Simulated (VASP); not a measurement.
Level of theory: PBE GGA, VASP's PBE PAW potentials (set 64) (plane waves; VASP 6.6.1).

VASP input:

### POSCAR
```
CdSe
1
    0.0000000000     3.0855000000     3.0855000000
    3.0855000000     0.0000000000     3.0855000000
    3.0855000000     3.0855000000     0.0000000000
Cd Se
1 1
Direct
  0.0000000000   0.0000000000   0.0000000000
  0.2500000000   0.2500000000   0.2500000000
```

### INCAR
```
ALGO=Normal
EDIFF=1E-6
ENCUT=400
GGA=PE
ISIF=2
ISMEAR=0
KGAMMA=.FALSE.
KSPACING=0.3
LASPH=.TRUE.
LCHARG=.FALSE.
LMAXMIX=4
LREAL=.FALSE.
LWAVE=.FALSE.
NELM=100
PREC=Accurate
SIGMA=0.05
SYSTEM=CdSe
```

POTCAR, in this order: Cd Se (PBE.64 set). Program: vasp_std.

The run wrote:

**OUTCAR**
```
 ion  position               nearest neighbor table
   1  0.000  0.000  0.000-   2 2.67   2 2.67   2 2.67   2 2.67
   2  0.250  0.250  0.250-   1 2.67   1 2.67   1 2.67   1 2.67
  LATTYP: Found a face centered cubic cell.
 ALAT       =     6.1710000000
 Subroutine PRICEL returns:
 Original cell was already a primitive cell.
 Subroutine GETGRP returns: Found 24 space group operations
The static configuration has the point symmetry T_d .
The dynamic configuration has the point symmetry T_d .
 Subroutine INISYM returns: Found 24 space group operations
 Subroutine IBZKPT returns following result:
 Found     28 irreducible k-points:

 Following reciprocal coordinates:
            Coordinates               Weight
  0.083333  0.083333  0.083333      8.000000
  0.250000  0.083333  0.083333     24.000000
  0.416667  0.083333  0.083333     24.000000
 -0.416667  0.083333  0.083333     24.000000
 -0.250000  0.083333  0.083333     24.000000
 -0.083333  0.083333  0.083333     24.000000
  0.250000  0.250000  0.083333     24.000000
  0.416667  0.250000  0.083333     48.000000
 -0.416667  0.250000  0.083333     48.000000
 -0.250000  0.250000  0.083333     48.000000
 -0.083333  0.250000  0.083333     48.000000
  0.416667  0.416667  0.083333     24.000000
 -0.416667  0.416667  0.083333     48.000000
 -0.250000  0.416667  0.083333     48.000000
 -0.083333  0.416667  0.083333     48.000000
 -0.416667 -0.416667  0.083333     24.000000
 -0.250000 -0.416667  0.083333     48.000000
 -0.250000 -0.250000  0.083333     24.000000
  0.250000  0.250000  0.250000      8.000000
  0.416667  0.250000  0.250000     24.000000
 -0.416667  0.250000  0.250000     24.000000
 -0.250000  0.250000  0.250000     24.000000
  0.416667  0.416667  0.250000     24.000000
 -0.416667  0.416667  0.250000     48.000000
...
```

File OSZICAR:
```
       N       E                     dE             d eps       ncg     rms          rms(c)
DAV:   1     0.916427322746E+02    0.91643E+02   -0.77004E+03   760   0.992E+02
DAV:   2    -0.201173490241E+01   -0.93654E+02   -0.90478E+02   868   0.265E+02
DAV:   3    -0.585960547890E+01   -0.38479E+01   -0.38400E+01   833   0.556E+01
DAV:   4    -0.587760963539E+01   -0.18004E-01   -0.18003E-01   808   0.383E+00
DAV:   5    -0.587772415694E+01   -0.11452E-03   -0.11452E-03   843   0.274E-01    0.596E+00
DAV:   6    -0.551502756091E+01    0.36270E+00   -0.68661E-01   956   0.105E+01    0.470E+00
DAV:   7    -0.549419537058E+01    0.20832E-01   -0.15818E-01   793   0.300E+00    0.206E+00
DAV:   8    -0.549491089066E+01   -0.71552E-03   -0.13996E-02   773   0.173E+00    0.241E-01
DAV:   9    -0.549505970229E+01   -0.14881E-03   -0.19313E-03   853   0.640E-01    0.478E-02
DAV:  10    -0.549513165610E+01   -0.71954E-04   -0.21966E-04   758   0.212E-01    0.456E-02
DAV:  11    -0.549517971593E+01   -0.48060E-04   -0.85381E-05   733   0.719E-02    0.149E-02
DAV:  12    -0.549517851951E+01    0.11964E-05   -0.70724E-06   853   0.382E-02    0.479E-03
DAV:  13    -0.549517921996E+01   -0.70044E-06   -0.23740E-06   735   0.116E-02
   1 F= -.54951792E+01 E0= -.54951792E+01  d E =-.160367E-15
```

### OUTCAR
```
------------------------ aborting loop because EDIFF is reached ----------------------------------------
  FORCE on cell =-STRESS in cart. coord.  units (eV):
  Direction    XX          YY          ZZ          XY          YZ          ZX
  --------------------------------------------------------------------------------------
  Total        0.1647753      0.1647753      0.1647753      0.0000000      0.0000000      0.0000000
  in kB        4.4936170      4.4936170      4.4936170      0.0000000      0.0000000      0.0000000
  external PRESSURE =       4.4936170 kB  Pullay stress =       0.0000000 kB
  volume of cell :       58.75
      direct lattice vectors                 reciprocal lattice vectors
     0.000000000  3.085500000  3.085500000    -0.162048290  0.162048290  0.162048290
     3.085500000  0.000000000  3.085500000     0.162048290 -0.162048290  0.162048290
     3.085500000  3.085500000  0.000000000     0.162048290  0.162048290 -0.162048290
  FREE ENERGIE OF THE ION-ELECTRON SYSTEM (eV)
  ---------------------------------------------------
  free  energy   TOTEN  =        -5.4951792200 eV

  energy  without entropy=       -5.4951792200  energy(sigma->0) =       -5.49517922
```
(Selected blocks of OUTCAR.)

OUTCAR:
```
 val. band max:        0.5528393201   @ k =   0.0833   0.0833   0.0833

 cond. band min:       1.7601878098   @ k =   0.0833   0.0833   0.0833


 Fermi energy:         0.8212232935

 k-point     1 :       0.0833    0.0833    0.0833
  band No.  band energies     occupation
      1     -11.7318      2.00000
      2      -7.1815      2.00000
      3      -7.1815      2.00000
      4      -7.1684      2.00000
      5      -6.8588      2.00000
      6      -6.8588      2.00000
      7      -0.1079      2.00000
      8       0.5528      2.00000
      9       0.5528      2.00000
     10       1.7602      0.00000
     11       6.4058      0.00000
     12       6.6285      0.00000
     13       6.6285      0.00000

 k-point     2 :       0.2500    0.0833    0.0833
  band No.  band energies     occupation
      1     -11.6284      2.00000
      2      -7.1543      2.00000
      3      -7.1410      2.00000
      4      -7.0604      2.00000
      5      -6.8664      2.00000
      6      -6.8504      2.00000
      7      -1.4339      2.00000
      8       0.0328      2.00000
      9       0.4164      2.00000
     10       2.8400      0.00000
     11       6.1496      0.00000
     12       6.8911      0.00000
     13       7.1018      0.00000

 k-point     3 :       0.4167    0.0833    0.0833
  band No.  band energies     occupation
      1     -11.4679      2.00000
      2      -7.1109      2.00000
      3      -7.1059      2.00000
      4      -6.8561      2.00000
      5      -6.8520      2.00000
      6      -6.7519      2.00000
      7      -2.9474      2.00000
      8      -0.3320      2.00000
      9       0.0552      2.00000
     10       3.2621      0.00000
     11       6.8571      0.00000
     12       7.1388      0.00000
     13       7.2756      0.00000

 k-point     4 :      -0.4167    0.0833    0.0833
  band No.  band energies     occupation
      1     -11.4116      2.00000
      2      -7.1011      2.00000
      3      -7.0950      2.00000
...
```

The compound is CdSe in the zinc blende structure, whereas wurtzite is the usual form. The cell was not relaxed at this level. The run is one of a series of settings (KGAMMA = .FALSE., KSPACING = 0.3, KPOINTS file removed against the base run), some of them coarse on purpose. The shifted k-mesh here leaves out Γ, where zinc blende CdSe has both its band edges, so the band maximum and minimum printed above are only those of the mesh and overstate the PBE gap.
